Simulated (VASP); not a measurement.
A convergence study with VASP on CeO2 (fluorite): a few settings are varied, all else stays as given below, so the limit is that of these other settings. The cell's lengths are 1 % over those of the tabulated start and one atom is moved, so it is off equilibrium.

```
CeO2
1.0
    0.00000     2.73205     2.73205
    2.73205     0.00000     2.73205
    2.73205     2.73205     0.00000
Ce O
1 2
Cartesian
  0.00000   0.00000   0.00000
  1.36603   1.36603   1.36603
  4.15868   4.09807   4.09807
```

Calculation: PBEsol GGA, VASP's PBE PAW potentials (set 64) (plane waves; VASP). The last row used: 700 eV cut-off, 6×6×6 Γ-centred mesh, Gaussian smearing of 0.050 eV, potentials Ce O.

| setting | E (eV/atom) | pressure (GPa) | largest force (eV/Å) | electronic steps |
|---|---|---|---|---|
| ALGO = Normal, EDIFF = 1E-2 | -9.1706 | -5.86 | 0.392 | 14 |
| ALGO = Normal, EDIFF = 1E-3 | -9.1709 | -5.01 | 0.392 | 15 |
| ALGO = Normal, EDIFF = 1E-4 | -9.1708 | -6.37 | 0.392 | 17 |
| ALGO = Normal, EDIFF = 1E-5 | -9.1708 | -6.36 | 0.392 | 18 |
| ALGO = Normal, EDIFF = 1E-6 | -9.1708 | -6.45 | 0.392 | 20 |
| ALGO = Normal, EDIFF = 1E-8 | -9.1708 | -6.47 | 0.392 | 22 |
| ALGO = Normal, EDIFF = 1E-9 | -9.1708 | -6.46 | 0.392 | 26 |
| ALGO = Fast, EDIFF = 1E-2 | -8.8649 | 17.49 | 0.311 | 15 |
| ALGO = Fast, EDIFF = 1E-3 | -8.8589 | 7.68 | 0.311 | 19 |
| ALGO = All, EDIFF = 1E-3 | -9.1702 | -7.02 | 0.396 | 22 |
| ALGO = All, EDIFF = 1E-4 | -9.1708 | -6.38 | 0.392 | 29 |
| ALGO = All, EDIFF = 1E-5 | -9.1708 | -6.47 | 0.392 | 35 |
| ALGO = All, EDIFF = 1E-6 | -9.1708 | -6.48 | 0.392 | 44 |
| ALGO = All, EDIFF = 1E-7 | -9.1708 | -6.47 | 0.392 | 54 |
| ALGO = All, EDIFF = 1E-8 | -9.1708 | -6.46 | 0.392 | 65 |
| ALGO = All, EDIFF = 1E-9 | -9.1708 | -6.46 | 0.392 | 71 |

The two ALGO = Fast rows did not reach the ground state: their energies lie far above those of all other rows, so their pressures and forces are not valid results for CeO2 either.

Left out are rungs that failed or repeat a setting and relaxations that didn't move; long series are thinned to 24 rows.

The compound is CeO2 in the fluorite structure. The cell was not relaxed at this level, it is distorted from the ideal structure. The run is not spin-polarised, so no magnetic state was tried.
